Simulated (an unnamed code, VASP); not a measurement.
LiScBH4: VASP beside the unnamed code

INCAR

```
  ALGO = Normal
  EDIFF = 1E-6
  ENCUT = 520
  GGA = PE
  ISIF = 2
  ISMEAR = 0
  LASPH = True
  LCHARG = True
  LELF = True
  LREAL = False
  LVHAR = True
  LWAVE = False
  NBANDS = 20
  NELM = 100
  PREC = Accurate
  SIGMA = 0.1
```

KPOINTS

```
k-points
0
Gamma
  6 6 6
```

The input POSCAR:

```
LiScBH4
1.0
    0.0000000000      2.9532702200      2.9532702200
    2.9532702200      0.0000000000      2.9532702200
    2.9532702200      2.9532702200      0.0000000000
Li Sc B H
1 1 1 4
Direct
    0.0000000000      0.0000000000      0.0000000000
    0.2500000000      0.2500000000      0.2500000000
    0.7500000000      0.7500000000      0.7500000000
    0.8249303200      0.8249303200      0.5252090500
    0.5252090500      0.8249303200      0.8249303200
    0.8249303200      0.8249303200      0.8249303200
    0.8249303200      0.5252090500      0.8249303200
```

Input for the unnamed code:

```yaml
crystal:
  lattice:
    - [0.0, 2.95327022, 2.95327022]
    - [2.95327022, 0.0, 2.95327022]
    - [2.95327022, 2.95327022, 0.0]
  atoms:
    - { symbol: Li, position: [0.0, 0.0, 0.0] }
    - { symbol: Sc, position: [0.25, 0.25, 0.25] }
    - { symbol: B, position: [0.75, 0.75, 0.75] }
    - { symbol: H, position: [0.82493032, 0.82493032, 0.52520905] }
    - { symbol: H, position: [0.52520905, 0.82493032, 0.82493032] }
    - { symbol: H, position: [0.82493032, 0.82493032, 0.82493032] }
    - { symbol: H, position: [0.82493032, 0.52520905, 0.82493032] }
basis:
  ecutwfc: 420
kpoints:
  mp_grid: { grid: [6, 6, 6] }
hamiltonian:
  xc: pbe
scf:
  occupations: { method: gaussian, width: 0.1 }
  lower_state_search: "off"
output:
  forces: true
  stress: true
  eigenvalues: true
```

Alike in both runs: task single point; functional PBE; k mesh 6 × 6 × 6; occupations gaussian, width 0.1 eV; no spin polarisation.

```csv
,VASP,unnamed code
version,VASP 6.6.1,unnamed code
potentials or method,"VASP PAW PBE potentials, release 64 (Li_sv, Sc_sv, B, H)","scalar-relativistic, plane waves, PAW"
plane-wave cutoff (eV),520,420
valence electrons in the cell,21,21
```

```tsv
	VASP	unnamed code	unnamed code less VASP
gap on the k mesh at the Fermi level (eV)	none	none	-
rms of the force components (eV/Å)	14.364	14.255	-0.1092
```

Atom by atom the forces differ by 0.109 eV/Å (rms over components). A gap of «none» marks a metal or a gap that the smearing closes.

Caveats: forces of over 1 eV/Å show positions far from the minimum, so gaps and moduli don't describe the material at rest.

Cost of the runs:

|  | VASP | unnamed code |
| --- | --- | --- |
| wall time | not given | 3 s |
| run on | 1 core | 1 thread |
| processor | AMD EPYC 7R13 (Zen 3) | Intel Xeon at 2.6 GHz (Ice Lake) |
| launch command | `mpirun -np 1 vasp_std > vasp.out` | `dft run input.yaml --threads 1 --pin off --max-ram 2048MiB --backend cpu --events-out ev --progress --plain --runs-dir out` |

Each time is that of a single run on a host shared with other jobs, which can slow it. A time includes anything else that the run computed. The unnamed code was a development build.
